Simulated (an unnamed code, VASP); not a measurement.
# Cross-check of Bi2Se3 between VASP and the unnamed code, part 2 of 3

One calculation is typed for both programs; each brings its own data sets and cutoff. How far apart do they land?  The cell comes out of the VASP series on this material, whose earlier steps may have relaxed, scaled or displaced it; both programs get it as it stands.

VASP 6.6.1 and the unnamed code.

So far. Step 2 (VASP: band structure, LDA, spin-orbit coupling): The run ends at a pressure of -1.25 GPa, with forces up to 0.13 eV/Å.

### Step 3. The unnamed code: band structure, LDA, spin-orbit coupling

Level of this step: the unnamed code beside VASP: Kohn-Sham DFT, plane waves, LDA, spin-orbit coupling (unnamed code).

The unnamed code runs on its fully relativistic PAW (standard-fr) files.

The same cell, functional (in two slightly different forms), mesh and smearing now go to the unnamed code, which takes its cutoff from its data sets.

The input, input.yaml:

```yaml
crystal:
  lattice:
    - [2.0715, 1.195981, 9.545333]
    - [-2.0715, 1.195981, 9.545333]
    - [0.0, -2.391962, 9.545333]
  atoms:
    - { symbol: Bi, position: [0.399920524, 0.399920524, 0.399920524] }
    - { symbol: Bi, position: [0.600079476, 0.600079476, 0.600079476] }
    - { symbol: Se, position: [0.0, 0.0, 0.0] }
    - { symbol: Se, position: [0.2123132448, 0.2123132448, 0.2123132448] }
    - { symbol: Se, position: [0.7876867552, 0.7876867552, 0.7876867552] }
hamiltonian:
  xc: lda
  pseudopotentials: { kind: paw_fr }
magnetization:
  noncollinear: true
  spin_orbit: true
kpoints:
  mp_grid: { grid: [6, 6, 6] }
  band_path:
    path:
      - [0.0, 0.0, 0.0]
      - [0.13333, 0.0, 0.0]
      - [0.3, 0.0, 0.0]
      - [0.46667, 0.0, 0.0]
      - [0.5, 0.03543, -0.03543]
      - [0.5, 0.09447, -0.09447]
      - [0.5, 0.15351, -0.15351]
      - [0.77982, 0.5, 0.22018]
      - [0.6722, 0.5, 0.3278]
      - [0.56457, 0.5, 0.43543]
      - [0.46667, 0.46667, 0.46667]
      - [0.3, 0.3, 0.3]
      - [0.13333, 0.13333, 0.13333]
      - [0.0, 0.0, 0.0]
      - [0.11286, 0.0, -0.11286]
      - [0.20314, 0.0, -0.20314]
      - [0.316, 0.0, -0.316]
      - [0.62915, 0.37085, 0.0]
      - [0.57534, 0.42466, 0.0]
      - [0.52152, 0.47848, 0.0]
      - [0.52152, 0.52152, 0.02362]
      - [0.57534, 0.57534, 0.08266]
      - [0.62915, 0.62915, 0.14171]
      - [0.65067, 0.65067, 0.19866]
      - [0.59686, 0.59686, 0.30628]
      - [0.55381, 0.55381, 0.39238]
      - [0.54305, 0.54305, 0.4139]
      - [0.5, 0.0, 0.0]
      - [0.60762, 0.11286, 0.11286]
      - [0.71524, 0.22571, 0.22571]
      - [0.82287, 0.33857, 0.33857]
    npoints: 1
scf:
  occupations: { method: gaussian, width: 0.02 }
  n_extra_bands: 16
output:
  forces: true
  stress: true
  eigenvalues: true
```

Started as:

```bash
> dft run input.yaml --threads 2 --pin off --max-ram 4608MiB --backend cpu --events-out ev --progress --plain --runs-dir out
```

Numbers of over 12 decimals in the logs are rounded to 6 here.

What it wrote:

```text
basis.fft_grid_basis auto: the FFT boxes are laid along the combinations [[1, 0, -1], [0, 1, -1], [0, 0, 1]] of the cell's own vectors, 4.143, 4.143 and 9.840 Å long. The dense box has 30×30×72 points. Along the cell's own vectors, as sized, it would have 72×72×72, 5.76 times as many. Of the 12 symmetry operations that the crystal satisfies within crystal.symmetry.tolerance (time reversal apart; of a slab, those that [...]
scf.n_extra_bands = 16 over 78 filled bands (N_el = 78.0): the run solves 94 bands
Engine: dft, aarch64-unknown-linux-gnu
Pseudopotentials: kind: paw_fr
Pseudopotential: Bi, paw_fr, valence charge 15, recommended cutoff 420 eV (normal), Bi.paw#standard-fr
Pseudopotential: Se, paw_fr, valence charge 16, recommended cutoff 420 eV (normal), Se.paw#standard-fr
Functional definition: SPW92
  exchange = slater_x
  correlation = pw_c
non-collinear run that drives no moment, with spin-orbit: no starting moment large enough to seed its density (crystal.atoms[].spin), no starting occupations that ask for one, no magnetisation constraint and no magnetic field, so the semilocal B_xc is pinned to zero
Crystal: 5 atoms, lattice volume = 141.890 Å³
Basis set: ecut = 420 eV, 2743 PW (Γ), FFT grids on a1−a3, a2−a3, a3
Bands: 94, of which v1, the nominal top of the filled ones, is band 78 counted from 1 (77 counted from 0)
Symmetry: 12 space group operations + 12 with time reversal
Magnetic group: BNS 166.98 (UNI 1328), of the structure as read, at distance tolerance 5.2e-5 Å
k-points: 32 of 216
Projection manifold: j_resolved (fully-relativistic pseudo-atomic orbitals)
Non-local potential: Bi, projectors of the file, l = 0: 2, l = 1: 4, l = 2: 4, l = 3: 4
Non-local potential: Se, projectors of the file, l = 0: 2, l = 1: 4, l = 2: 6, l = 3: 2
PAW form: soft (Blöchl's): semilocal exchange-correlation on the pseudo side does not see the compensation charge
PAW frozen core: Bi, regenerated for the run's functional, and the local potential with it (the file was generated under x = pbe(κ = 0.804, μ = 0.219515), c = pbe(β = 0.066725))
PAW frozen core: Se, regenerated for the run's functional, and the local potential with it (the file was generated under x = pbe(κ = 0.804, μ = 0.219515), c = pbe(β = 0.066725))
PAW one-centre angular grid: Bi, 590 points (default); XC on 64 Gauss nodes
PAW one-centre angular grid: Se, 590 points (default); XC on 64 Gauss nodes
Initial density: superposition of atomic densities (chi_scale 0.1, normalization cell, long waves kept (reshape's long-wave potential 0.39 eV rms))
Initial wavefunctions: pseudopotential atomic-orbital guess
Functional: x = slater, c = lda
SCF iter   1: F=—  HF=-40404.067240 eV  |F-HF|=—  |Δ(HF+E_count)|=         —  Δρ=3.02e-2  dr2=7.29e0  dr2_m=0.00e0 (ungated)  ethr=3.10e-3  |M|=0.00e0 ∫|m|=0.00e0 μB  |m|>n=0.0e0 m-floor=0.0e0 τ_xc=0.0e0  β_m=0.30  ⟨swp⟩=7.5  Hψ=6918  notcnv=0  defer=90
preconditioner: auto → Resta (q_TF=auto, 2.469 Å⁻¹)  ε∞=4.1  [insulator: Δε(μ)=0.422 eV  Ē_g=9.314 eV  σ=0.020 eV  W_gap=1.00  n_scr=36 (ndim 8)  ℏωp=16.5 eV  f_vac=0.018  D(μ)=0.00/eV (n_scr^D=0)  ε∞_Penn≈4.1]
spin=Noncollinear: Resta preconditioning applied to the charge; magnetization (m_x, m_y, m_z) channels mix plain (no charge-response kernel on spin).
SCF iter   2: F=—  HF=-40403.262567 eV  |F-HF|=—  |Δ(HF+E_count)|=   8.05e-1  Δρ=1.59e-2  dr2=3.94e-1  dr2_m=0.00e0 (ungated)  ethr=3.10e-3  |M|=0.00e0 ∫|m|=0.00e0 μB  |m|>n=0.0e0 m-floor=0.0e0 τ_xc=0.0e0  β_m=0.33  ⟨swp⟩=2.6  Hψ=1892  notcnv=0  defer=318
SCF iter   3: F=—  HF=-40403.179946 eV  |F-HF|=—  |Δ(HF+E_count)|=   8.26e-2  Δρ=1.07e-2  dr2=1.38e-1  dr2_m=0.00e0 (ungated)  ethr=5.05e-4  |M|=0.00e0 ∫|m|=0.00e0 μB  |m|>n=0.0e0 m-floor=0.0e0 τ_xc=0.0e0  β_m=0.58  ⟨swp⟩=2.0  Hψ=1472  notcnv=0  defer=318
SCF iter   4: F=—  HF=-40403.134987 eV  |F-HF|=—  |Δ(HF+E_count)|=   4.50e-2  Δρ=1.97e-3  dr2=6.39e-3  dr2_m=0.00e0 (ungated)  ethr=1.77e-4  |M|=0.00e0 ∫|m|=0.00e0 μB  |m|>n=0.0e0 m-floor=0.0e0 τ_xc=0.0e0  β_m=0.59  ⟨swp⟩=2.3  Hψ=1999  notcnv=0  defer=318
SCF iter   5: F=—  HF=-40403.133795 eV  |F-HF|=—  |Δ(HF+E_count)|=   1.19e-3  Δρ=6.95e-4  dr2=6.10e-4  dr2_m=0.00e0 (ungated)  ethr=8.19e-6  |M|=0.00e0 ∫|m|=0.00e0 μB  |m|>n=0.0e0 m-floor=0.0e0 τ_xc=0.0e0  β_m=0.71  ⟨swp⟩=2.0  Hψ=2562  notcnv=0  defer=318
SCF iter   6: F=—  HF=-40403.133849 eV  |F-HF|=—  |Δ(HF+E_count)|=   5.33e-5  Δρ=1.78e-4  dr2=4.81e-5  dr2_m=0.00e0 (ungated)  ethr=7.82e-7  |M|=0.00e0 ∫|m|=0.00e0 μB  |m|>n=0.0e0 m-floor=0.0e0 τ_xc=0.0e0  β_m=0.86  ⟨swp⟩=2.8  Hψ=2147  notcnv=0  defer=318
SCF iter   7: F=—  HF=-40403.133945 eV  |F-HF|=—  |Δ(HF+E_count)|=   9.59e-5  Δρ=3.95e-5  dr2=2.73e-6  dr2_m=0.00e0 (ungated)  ethr=6.17e-8  |M|=0.00e0 ∫|m|=0.00e0 μB  |m|>n=0.0e0 m-floor=0.0e0 τ_xc=0.0e0  β_m=0.83  ⟨swp⟩=2.2  Hψ=2264  notcnv=0  defer=318
SCF iter   8: F=—  HF=-40403.133945 eV  |F-HF|=—  |Δ(HF+E_count)|=   4.80e-7  Δρ=1.49e-5  dr2=3.96e-7  dr2_m=0.00e0 (ungated)  ethr=3.50e-9  |M|=0.00e0 ∫|m|=0.00e0 μB  |m|>n=0.0e0 m-floor=0.0e0 τ_xc=0.0e0  β_m=0.77  ⟨swp⟩=2.0  Hψ=2593  notcnv=0  defer=318
SCF iter   9: F=-40403.133945 eV  HF=-40403.133945 eV  |F-HF|=2.21e-8  |Δ(HF+E_count)|=   8.51e-8  Δρ=5.18e-6  dr2=5.53e-8  dr2_m=0.00e0 (ungated)  ethr=1.28e-10  |M|=0.00e0 ∫|m|=0.00e0 μB  |m|>n=0.0e0 m-floor=0.0e0 τ_xc=0.0e0  ⟨swp⟩=12.3  Hψ=8132  notcnv=0
SCF 1 converged in 9 iterations: F = -40403.133945 eV  dr2 = 5.53e-8
  greatest PAW one-centre occupation: 0.999 electrons in one spin orbital (limit 2), on the Se atom at site 3 (counted from 0), in its partial waves of l = 2
NSCF: frozen V_eff on 31 k-points
SCF converged after 9 iterations
Magnetization: |M| = 0.0000 μB,  M = (+0.0000, +0.0000, +0.0000) μB
Absolute magnetization: 0.0000 μB (∫|m|)
  site 0: m = (+0.0000, +0.0000, +0.0000) μB, |m| = 0.0000 μB  (R = 1.18 Å)
  site 1: m = (+0.0000, +0.0000, +0.0000) μB, |m| = 0.0000 μB  (R = 1.18 Å)
  site 2: m = (+0.0000, +0.0000, +0.0000) μB, |m| = 0.0000 μB  (R = 1.26 Å)
  site 3: m = (+0.0000, +0.0000, +0.0000) μB, |m| = 0.0000 μB  (R = 1.18 Å)
  site 4: m = (+0.0000, +0.0000, +0.0000) μB, |m| = 0.0000 μB  (R = 1.18 Å)
Free energy (F): -40403.133945 eV
Harris-Foulkes:  -40403.133945 eV  (|F-HF|=2.21e-8)
Internal energy: -40403.133945 eV  (E = F + TS)
E sigma→0 (E₀):  -40403.133945 eV
Fermi energy:    8.544637 eV
--- Per-component energies (eV) ---
  E_band       = -1366.181498
  E_kinetic    = 963.789180
  E_local      = -10426.086995  (includes V_loc(G=0)·N_el)
  E_nonlocal   = -633.747596
  E_hartree    = 4628.492359
  E_xc         = -613.920687
  E_vxc        = -586.727051  (∫ρ·V_xc dr)
  E_paw        = -26268.356641  (= ΣΔE_a)
  E_vpaw       = 59.609867  (= ΣTr[D̂ρ^β])
  E_aug_tail   = -0.002746  (compensation charges beyond the density's cutoff)
  E_ewald      = -8060.024667
  E_core_change = 6.723849  (= ΣΔE_core)
  E_smearing   = -0.000000  (= −TS)
  E_closure    = 0.000000  (closes the sum)
  Σ components = -40403.133945   (vs F -40403.133945, Δ=0.00e0)
--- Forces (eV/Å), atoms counted from 1 ---
  atom   1  Bi     0.00000000     0.00000000    -0.06078413
  atom   2  Bi     0.00000000    -0.00000000     0.06078413
  atom   3  Se     0.00000000    -0.00000000     0.00000000
  atom   4  Se     0.00000000     0.00000000    -0.12569167
  atom   5  Se     0.00000000    -0.00000000     0.12569167
  max |Σ_I F_I| component: 2.78e-17 eV/Å
--- Stress (GPa, compression-positive) ---
       -1.311486       0.000000       0.000000
        0.000000      -1.311486      -0.000000
        0.000000      -0.000000      -1.325141
  P = ⅓ Tr σ = -1.3160 GPa (-13.160 kbar)
--- Band table (eV; the first three rows and the last of 32) ---
  k-point 0: bands = [... 74 lower, 7.6291, 7.6291, 8.2547, 8.2547, 8.6932, 8.6932, 9.8570, 9.8570, ... 12 higher]
  k-point 1: bands = [... 74 lower, 7.6473, 7.6473, 8.0395, 8.0395, 9.4774, 9.4774, 9.7908, 9.7908, ... 12 higher]
  k-point 2: bands = [... 74 lower, 7.4913, 7.4913, 8.1464, 8.1464, 9.3340, 9.3340, 10.6299, 10.6299, ... 12 higher]
  k-point 31: bands = [... 74 lower, 7.4486, 7.4486, 8.1726, 8.1726, 8.8803, 8.8803, 9.6335, 9.6335, ... 12 higher]
```

The job ended after 2.7 min (2 threads of Arm Neoverse N1, shared host; peak memory 1.1 GiB).

### Step 4. Comparison

Known differences besides the PAW data sets themselves: spin-orbit coupling enters by fully relativistic files in the unnamed code and inside the spheres in VASP; the two LDA forms differ slightly; the data sets hold 78 valence electrons in the unnamed code (fully relativistic PAW (standard-fr) files) and 48 in VASP; the cutoff is 420 eV in the unnamed code and 400 eV in VASP; the unnamed code makes its cores anew for this functional, VASP keeps those of its LDA data sets. Total energies have different zeros and are not compared.

Compared:

```tsv
quantity	unnamed code	VASP	difference
pressure (GPa)	-1.32	-1.25	-0.06
gap over the path points (eV)	0.259	0.257	+0.001
```

Forces (eV/Å; atoms numbered as in POSCAR):

```tsv
atom	unnamed code x, y, z	VASP x, y, z
Bi1	0.000, 0.000, -0.061	0.000, 0.000, -0.063
Bi2	0.000, 0.000, 0.061	0.000, 0.000, 0.063
Se3	0.000, 0.000, 0.000	0.000, 0.000, 0.000
Se4	0.000, 0.000, -0.126	0.000, 0.000, -0.125
Se5	0.000, 0.000, 0.126	0.000, 0.000, 0.125
```

Levels at points of the path, from each program's valence-band top (eV; 8 filled, then empty):

```tsv
k (reciprocal lattice)	unnamed code	VASP
0.000 0.000 0.000	-1.32 -1.32 -1.08 -1.08 -0.81 -0.81 -0.18 -0.18 0.26 0.26 1.42 1.42 1.47 1.47	-1.35 -1.35 -1.09 -1.09 -0.82 -0.82 -0.10 -0.10 0.26 0.26 1.45 1.45 1.53 1.53
0.133 0.000 0.000	-1.16 -1.16 -0.92 -0.92 -0.70 -0.70 -0.49 -0.49 0.95 0.95 1.25 1.25 2.27 2.27	-1.17 -1.17 -0.94 -0.94 -0.70 -0.70 -0.49 -0.49 1.01 1.01 1.35 1.35 2.25 2.25
0.300 0.000 0.000	-1.86 -1.86 -1.11 -1.11 -0.91 -0.91 -0.28 -0.28 0.93 0.93 2.07 2.07 2.56 2.56	-1.88 -1.88 -1.11 -1.11 -0.92 -0.92 -0.28 -0.28 0.99 0.99 2.12 2.12 2.56 2.56
0.467 0.000 0.000	-2.49 -2.49 -1.85 -1.85 -0.96 -0.96 -0.27 -0.27 0.76 0.76 2.27 2.27 2.82 2.82	-2.51 -2.51 -1.86 -1.86 -0.97 -0.97 -0.28 -0.28 0.81 0.81 2.26 2.26 2.89 2.89
0.500 0.035 -0.035	-2.31 -2.31 -1.86 -1.86 -1.26 -1.26 -0.48 -0.48 1.14 1.14 2.37 2.37 2.92 2.92	-2.32 -2.32 -1.87 -1.87 -1.28 -1.28 -0.49 -0.49 1.19 1.19 2.36 2.36 3.00 3.00
0.500 0.094 -0.094	-2.12 -2.12 -1.88 -1.88 -1.35 -1.35 -1.00 -1.00 2.16 2.16 2.38 2.38 3.38 3.38	-2.13 -2.13 -1.89 -1.89 -1.36 -1.36 -1.01 -1.01 2.24 2.24 2.45 2.45 3.39 3.39
0.500 0.154 -0.154	-2.44 -2.44 -1.73 -1.73 -0.88 -0.88 -0.64 -0.64 1.71 1.71 2.46 2.46 3.20 3.20	-2.45 -2.45 -1.74 -1.74 -0.89 -0.89 -0.65 -0.65 1.78 1.78 2.52 2.52 3.20 3.20
0.780 0.500 0.220	-2.09 -2.09 -1.38 -1.38 -0.75 -0.75 -0.31 -0.31 1.32 1.32 2.16 2.16 2.85 2.85	-2.09 -2.09 -1.39 -1.39 -0.76 -0.76 -0.31 -0.31 1.39 1.39 2.19 2.19 2.85 2.85
0.672 0.500 0.328	-1.52 -1.52 -1.33 -1.33 -0.91 -0.91 -0.71 -0.71 1.73 1.73 1.83 1.83 2.96 2.96	-1.52 -1.52 -1.34 -1.34 -0.92 -0.92 -0.72 -0.72 1.81 1.81 1.90 1.90 2.94 2.94
0.565 0.500 0.435	-1.30 -1.30 -1.17 -1.17 -0.43 -0.43 -0.15 -0.15 0.62 0.62 1.14 1.14 2.06 2.06	-1.30 -1.30 -1.19 -1.19 -0.44 -0.44 -0.14 -0.14 0.69 0.69 1.21 1.21 2.05 2.05
```

The forces differ by 0.8 meV/Å r.m.s., which is 1.6 % of the r.m.s. force of 0.05 eV/Å (both taken over all components). Among the levels compared (up to four filled and three empty ones at each point), filled levels agree within 84 meV and empty ones within 116 meV. The unnamed code's pressure holds a Pulay correction of 0.03 GPa; VASP's holds none.

### Step 5. The unnamed code: single point, LDA, spin-orbit coupling

With cell and atoms fixed, the geometry can't cause a difference; cores, projectors, grids and the points listed under the comparison can.

The cell comes out of the VASP series on this material, whose earlier steps may have relaxed, scaled or displaced it; both programs get it as it stands.

input.yaml, the sections that differ from step 3:

```yaml
kpoints:
  mp_grid: { grid: [6, 6, 6] }
scf:
  occupations: { method: gaussian, width: 0.02 }
  n_extra_bands: 10
output:
  forces: true
  stress: true
  eigenvalues: true
  write_density: true
  write_potential: true
  elf: true
  volumetric_format: npy
# crystal, hamiltonian, magnetization: as in step 3
```

What it wrote:

```text
[...]
Crystal: 5 atoms, lattice volume = 141.890 Å³
Basis set: ecut = 420 eV, 2743 PW (Γ), FFT grids on a1−a2, a2, −a2+a3
Bands: 88, of which v1, the nominal top of the filled ones, is band 78 counted from 1 (77 counted from 0)
Symmetry: 12 space group operations + 12 with time reversal
[...]
k-points: 32 of 216
[...]
k-point 0: bands = [... 74 lower, 7.6292, 7.6292, 8.2547, 8.2547, 8.6933, 8.6933, 9.8571, 9.8571, ... 6 higher]
  k-point 1: bands = [... 74 lower, 7.6473, 7.6473, 8.0396, 8.0396, 9.4774, 9.4774, 9.7909, 9.7909, ... 6 higher]
  k-point 2: bands = [... 74 lower, 7.4914, 7.4914, 8.1464, 8.1464, 9.3340, 9.3340, 10.6299, 10.6299, ... 6 higher]
  k-point 31: bands = [... 74 lower, 7.4487, 7.4487, 8.1727, 8.1727, 8.8803, 8.8803, 9.6336, 9.6336, ... 6 higher]
[key lines of the parts left out:]
SCF converged after 9 iterations
Magnetization: |M| = 0.0000 μB,  M = (+0.0000, +0.0000, +0.0000) μB
Free energy (F): -40403.133945 eV
Fermi energy:    8.544690 eV
P = ⅓ Tr σ = -1.3160 GPa (-13.160 kbar)
```

Wall time 1.7 min (2 threads); peak memory 1.1 GiB; 3.4 min of CPU time.

The run ends at a pressure of -1.32 GPa, with forces up to 0.13 eV/Å.

(Part 2 of 3 ends here.)

[Lines on the potential files, build, host, timing and source positions are cut from VASP's logs without a mark.]

[Logs are printed without paths, hosts, clocks, repeated set-up lines and the standing remarks that a program may print on its own settings, such as how far it seeks lower states.]

[Hosts, paths, dates, database ids (printed as entryN), source tags and the programs' standing remarks are cut or masked in the printed files.]
